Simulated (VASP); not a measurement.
Level of theory: r2SCAN meta-GGA, VASP's PBE PAW potentials (set 64) (plane waves; VASP).

The input files of a VASP run:

File KPOINTS:
```
Automatic mesh
0
G
4 6 1
0 0 0
```

POSCAR:
```
Sn(110) slab
1.0
  6.5637814688   0.0000000000   0.0000000000
  0.0000000000   4.6412944848   0.0000000000
  0.0000000000   0.0000000000  24.4554541308
Sn
8
Cart
  4.1007444370   2.3206472424  15.7129789505
  5.7449277662   4.6412944848  15.7129789505
  0.8200910489   0.0000000000  13.4108175206
  2.4617996855   2.3206472424  13.4108175206
  4.1019817833   2.3206472424  11.0446366102
  5.7436904199   4.6412944848  11.0446366102
  0.8188537026   0.0000000000   8.7424751803
  2.4630370318   2.3206472424   8.7424751803
```

**INCAR**
```
SYSTEM = Sn(110) slab
PREC = Normal
ENCUT = 400
EDIFF = 1E-5
NELM = 100
ALGO = Normal
LREAL = .FALSE.
LASPH = .TRUE.
ISMEAR = 1
SIGMA = 0.1
METAGGA = R2SCAN
LMIXTAU = .TRUE.
LMAXMIX = 4
LWAVE = .TRUE.
LCHARG = .FALSE.
NELMIN = 4
LDIPOL = .TRUE.
IDIPOL = 3
DIPOL = 0.5 0.5 0.5
IBRION = 2
ISIF = 2
NSW = 120
EDIFFG = -0.03
```

POTCAR, in this order: Sn_d (PBE.64 set). Program: vasp_std.

Output of the run:

File OUTCAR:
```
 ion  position               nearest neighbor table
   1  0.625  0.500  0.643-   4 2.83   2 2.84   2 2.84
   2  0.875  0.000  0.643-   3 2.83   1 2.84   1 2.84
   3  0.125  0.000  0.548-   2 2.83   4 2.84   4 2.84   6 2.88
   4  0.375  0.500  0.548-   1 2.83   3 2.84   3 2.84   5 2.88
   5  0.625  0.500  0.452-   8 2.83   6 2.84   6 2.84   4 2.88
   6  0.875  0.000  0.452-   7 2.83   5 2.84   5 2.84   3 2.88
   7  0.125  0.000  0.357-   6 2.83   8 2.84   8 2.84
   8  0.375  0.500  0.357-   5 2.83   7 2.84   7 2.84
  LATTYP: Found a simple orthorhombic cell.
 ALAT       =     4.6412944848
 B/A-ratio  =     1.4142135325
 C/A-ratio  =     5.2691020169
 Subroutine PRICEL returns:
 Original cell was already a primitive cell.
 Subroutine GETGRP returns: Found  8 space group operations
The static configuration has the point symmetry C_2h.
 The point group associated with its full space group is D_2h.
The dynamic configuration has the point symmetry C_2h.
 Subroutine INISYM returns: Found  8 space group operations
 Subroutine IBZKPT returns following result:
 Found     12 irreducible k-points:

 Following reciprocal coordinates:
            Coordinates               Weight
  0.000000  0.000000  0.000000      1.000000
  0.250000  0.000000  0.000000      2.000000
  0.500000  0.000000  0.000000      1.000000
  0.000000  0.166667  0.000000      2.000000
  0.250000  0.166667  0.000000      4.000000
  0.500000  0.166667  0.000000      2.000000
  0.000000  0.333333  0.000000      2.000000
  0.250000  0.333333  0.000000      4.000000
  0.500000  0.333333  0.000000      2.000000
  0.000000  0.500000  0.000000      1.000000
  0.250000  0.500000  0.000000      2.000000
  0.500000  0.500000  0.000000      1.000000
   k-points           NKPTS =     12   k-points in BZ     NKDIM =     12   number of bands    NBANDS=     67
   number of dos      NEDOS =    301   number of ions     NIONS =      8
   total plane-waves  NPLWV =  92160
...
```

### OSZICAR
```
       N       E                     dE             d eps       ncg     rms          rms(c)
DAV:   1     0.755415653215E+03    0.75542E+03   -0.50053E+04  1960   0.143E+03
DAV:   2    -0.107059590024E+03   -0.86248E+03   -0.84263E+03  1774   0.376E+02
DAV:   3    -0.206131900589E+03   -0.99072E+02   -0.97442E+02  1819   0.166E+02
DAV:   4    -0.211496098603E+03   -0.53642E+01   -0.53309E+01  1850   0.429E+01
DAV:   5    -0.211714854482E+03   -0.21876E+00   -0.21867E+00  2269   0.762E+00    0.844E+00
DAV:   6    -0.203635310643E+03    0.80795E+01   -0.31024E+00  1839   0.175E+01    0.392E+00
DAV:   7    -0.198159119099E+03    0.54762E+01   -0.71178E-01  2186   0.710E+00    0.160E+00
DAV:   8    -0.203019610521E+03   -0.48605E+01   -0.66175E-01  1777   0.479E+00    0.381E-01
DAV:   9    -0.200419981608E+03    0.25996E+01   -0.14076E-01  1676   0.268E+00    0.216E-01
DAV:  10    -0.200874010460E+03   -0.45403E+00   -0.12239E-02  1748   0.644E-01    0.108E-01
DAV:  11    -0.199028639131E+03    0.18454E+01   -0.11028E-01  1638   0.230E+00    0.127E-01
DAV:  12    -0.199222648114E+03   -0.19401E+00   -0.67160E-03  1746   0.488E-01    0.783E-02
DAV:  13    -0.198237641905E+03    0.98501E+00   -0.38802E-02  1626   0.125E+00    0.796E-02
DAV:  14    -0.197630456214E+03    0.60719E+00   -0.19505E-02  1678   0.830E-01    0.602E-02
DAV:  15    -0.197423656878E+03    0.20680E+00   -0.34304E-03  1687   0.361E-01    0.508E-02
DAV:  16    -0.197089858340E+03    0.33380E+00   -0.64705E-03  1626   0.448E-01    0.461E-02
DAV:  17    -0.196899916595E+03    0.18994E+00   -0.33997E-03  1644   0.349E-01    0.551E-02
DAV:  18    -0.195805263978E+03    0.10947E+01   -0.82537E-02  1608   0.132E+00    0.644E-02
DAV:  19    -0.195774166149E+03    0.31098E-01   -0.15319E-03  1850   0.281E-01    0.583E-02
DAV:  20    -0.195655135642E+03    0.11903E+00   -0.13529E-03  1641   0.163E-01    0.592E-02
DAV:  21    -0.195470403075E+03    0.18473E+00   -0.43449E-03  2034   0.349E-01    0.718E-02
DAV:  22    -0.195483474228E+03   -0.13071E-01   -0.14870E-04  1848   0.761E-02    0.628E-02
DAV:  23    -0.195100992687E+03    0.38248E+00   -0.18042E-02  1608   0.527E-01    0.557E-02
DAV:  24    -0.195231002023E+03   -0.13001E+00   -0.29619E-03  1616   0.230E-01    0.563E-02
DAV:  25    -0.195121226548E+03    0.10978E+00   -0.20559E-03  1626   0.183E-01    0.588E-02
DAV:  26    -0.195050568841E+03    0.70658E-01   -0.81429E-04  1688   0.121E-01    0.634E-02
DAV:  27    -0.194744431251E+03    0.30614E+00   -0.18462E-02  1608   0.529E-01    0.604E-02
DAV:  28    -0.194405494652E+03    0.33894E+00   -0.41391E-02  1608   0.738E-01    0.670E-02
DAV:  29    -0.194341257619E+03    0.64237E-01   -0.30683E-02  1608   0.598E-01    0.726E-02
DAV:  30    -0.194421547984E+03   -0.80290E-01   -0.23624E-02  1617   0.503E-01    0.735E-02
DAV:  31    -0.194419040049E+03    0.25079E-02   -0.30821E-04  1352   0.641E-02    0.759E-02
DAV:  32    -0.194419837981E+03   -0.79793E-03   -0.15462E-05  1249   0.176E-02    0.759E-02
DAV:  33    -0.194422434916E+03   -0.25969E-02   -0.20082E-05  1184   0.177E-02    0.753E-02
DAV:  34    -0.194437121839E+03   -0.14687E-01   -0.59909E-04  1264   0.967E-02    0.751E-02
DAV:  35    -0.194439385416E+03   -0.22636E-02   -0.28973E-05  1314   0.271E-02    0.749E-02
DAV:  36    -0.194513442366E+03   -0.74057E-01   -0.16194E-02  1608   0.424E-01    0.753E-02
DAV:  37    -0.194512738697E+03    0.70367E-03   -0.22822E-04  1346   0.620E-02    0.762E-02
DAV:  38    -0.194508333086E+03    0.44056E-02   -0.10300E-04  1155   0.391E-02    0.752E-02
DAV:  39    -0.194508159757E+03    0.17333E-03   -0.18945E-06  1085   0.974E-03    0.753E-02
DAV:  40    -0.194508094045E+03    0.65712E-04   -0.93690E-07   864   0.615E-03    0.751E-02
DAV:  41    -0.194506338725E+03    0.17553E-02   -0.14107E-05  1060   0.136E-02    0.746E-02
DAV:  42    -0.194543109755E+03   -0.36771E-01   -0.72941E-03  1608   0.292E-01    0.848E-02
DAV:  43    -0.194535438551E+03    0.76712E-02   -0.80958E-04  1568   0.119E-01    0.817E-02
DAV:  44    -0.194560868719E+03   -0.25430E-01   -0.62648E-03  1608   0.280E-01    0.920E-02
DAV:  45    -0.194558614944E+03    0.22538E-02   -0.61872E-04  1608   0.883E-02    0.863E-02
DAV:  46    -0.194570933738E+03   -0.12319E-01   -0.27227E-03  1608   0.188E-01    0.931E-02
DAV:  47    -0.194571854185E+03   -0.92045E-03   -0.10294E-04  1186   0.500E-02    0.915E-02
DAV:  48    -0.194586719615E+03   -0.14865E-01   -0.18004E-02  1608   0.506E-01    0.114E-01
DAV:  49    -0.194586754702E+03   -0.35088E-04   -0.24103E-04  1789   0.733E-02    0.113E-01
DAV:  50    -0.194586764026E+03   -0.93242E-05   -0.50715E-06  1169   0.951E-03
   1 F= -.19458676E+03 E0= -.19458836E+03  d E =-.194587E+03
       N       E                     dE             d eps       ncg     rms          rms(c)
DAV:   1    -0.194582335651E+03    0.44191E-02   -0.71124E-01  1676   0.311E+00    0.232E-01
DAV:   2    -0.194606819167E+03   -0.24484E-01   -0.28401E-02  2222   0.997E-01    0.654E-02
DAV:   3    -0.194592495352E+03    0.14324E-01   -0.53991E-03  1611   0.573E-01    0.499E-02
DAV:   4    -0.194594793492E+03   -0.22981E-02   -0.16066E-03  2009   0.180E-01    0.395E-02
DAV:   5    -0.194591597834E+03    0.31957E-02   -0.90113E-03  1608   0.375E-01    0.143E-02
DAV:   6    -0.194588769621E+03    0.28282E-02   -0.18984E-03  1600   0.183E-01    0.112E-02
DAV:   7    -0.194589346061E+03   -0.57644E-03   -0.14557E-03  1608   0.166E-01    0.102E-02
DAV:   8    -0.194590637113E+03   -0.12911E-02   -0.29269E-03  1568   0.209E-01    0.579E-03
DAV:   9    -0.194590042585E+03    0.59453E-03   -0.30494E-03  1614   0.220E-01    0.428E-03
DAV:  10    -0.194591751317E+03   -0.17087E-02   -0.20886E-03  1608   0.194E-01    0.399E-03
DAV:  11    -0.194592684192E+03   -0.93288E-03   -0.27254E-04  1181   0.731E-02    0.271E-03
DAV:  12    -0.194592956872E+03   -0.27268E-03   -0.41030E-04  1128   0.930E-02    0.257E-03
DAV:  13    -0.194593276073E+03   -0.31920E-03   -0.36020E-04  1168   0.819E-02    0.135E-03
DAV:  14    -0.194593275224E+03    0.84877E-06   -0.33268E-05  1170   0.352E-02
   2 F= -.19459328E+03 E0= -.19459500E+03  d E =-.651120E-02
```

### OUTCAR
```
------------------------ aborting loop because EDIFF is reached ----------------------------------------
  FORCE on cell =-STRESS in cart. coord.  units (eV):
  Direction    XX          YY          ZZ          XY          YZ          ZX
  --------------------------------------------------------------------------------------
  Total       -0.5094586     -0.0898822      0.2925701      0.0000000      0.0000000     -0.0000000
  in kB       -1.0955963     -0.1932925      0.6291752      0.0000000      0.0000000     -0.0000000
  external PRESSURE =      -0.2199045 kB  Pullay stress =       0.0000000 kB
  volume of cell :      745.02
      direct lattice vectors                 reciprocal lattice vectors
     6.563781469  0.000000000  0.000000000     0.152351203  0.000000000  0.000000000
     0.000000000  4.641294485  0.000000000     0.000000000  0.215457132  0.000000000
     0.000000000  0.000000000 24.455454131     0.000000000  0.000000000  0.040890674
 POSITION                                       TOTAL-FORCE (eV/Angst)
 -----------------------------------------------------------------------------------
      4.09995      2.32065     15.71886         0.001022     -0.000000      0.016411
      5.74572      0.00000     15.71886        -0.001022      0.000000      0.016411
      0.82058      0.00000     13.41153        -0.023879      0.000000      0.016742
      2.46131      2.32065     13.41153         0.023879     -0.000000      0.016742
      4.10247      2.32065     11.04392        -0.023879      0.000000     -0.016742
      5.74320      0.00000     11.04392         0.023879      0.000000     -0.016742
      0.81806      4.64129      8.73659         0.001022      0.000000     -0.016411
      2.46383      2.32065      8.73659        -0.001022      0.000000     -0.016411
 -----------------------------------------------------------------------------------
    total drift:                                0.000000      0.000000     -0.000000
  FREE ENERGIE OF THE ION-ELECTRON SYSTEM (eV)
  ---------------------------------------------------
  free  energy   TOTEN  =      -194.5932752241 eV

  energy  without entropy=     -194.5984543465  energy(sigma->0) =     -194.59500160

 reached required accuracy - stopping structural energy minimisation
```
(Selected blocks of OUTCAR.)

File CONTCAR:
```
Sn(110) slab
   1.00000000000000
     6.5637814688000002    0.0000000000000000    0.0000000000000000
     0.0000000000000000    4.6412944848000004    0.0000000000000000
     0.0000000000000000    0.0000000000000000   24.4554541307999997
  Sn
     8
Direct
     0.6246321681451179    0.5000000000000000    0.6427548207851028
     0.8753678318548821    0.0000000000000000    0.6427548207851028
     0.1250167460182211    0.0000000000000000    0.5484064786745694
     0.3749832539817789    0.5000000000000000    0.5484064786745694
     0.6250167460182211    0.5000000000000000    0.4515935213254306
     0.8749832539817789    0.0000000000000000    0.4515935213254306
     0.1246321681451179    1.0000000000000000    0.3572451792148972
     0.3753678318548821    0.5000000000000000    0.3572451792148972
```

The cell is a thin slab with vacuum, built from Sn (diamond, grey tin, stable below 13 °C): (110) face, unreconstructed. The symmetry of the start holds the two atoms of each layer at equal height, so the surface chains could not buckle, and a buckled surface may lie lower in energy.
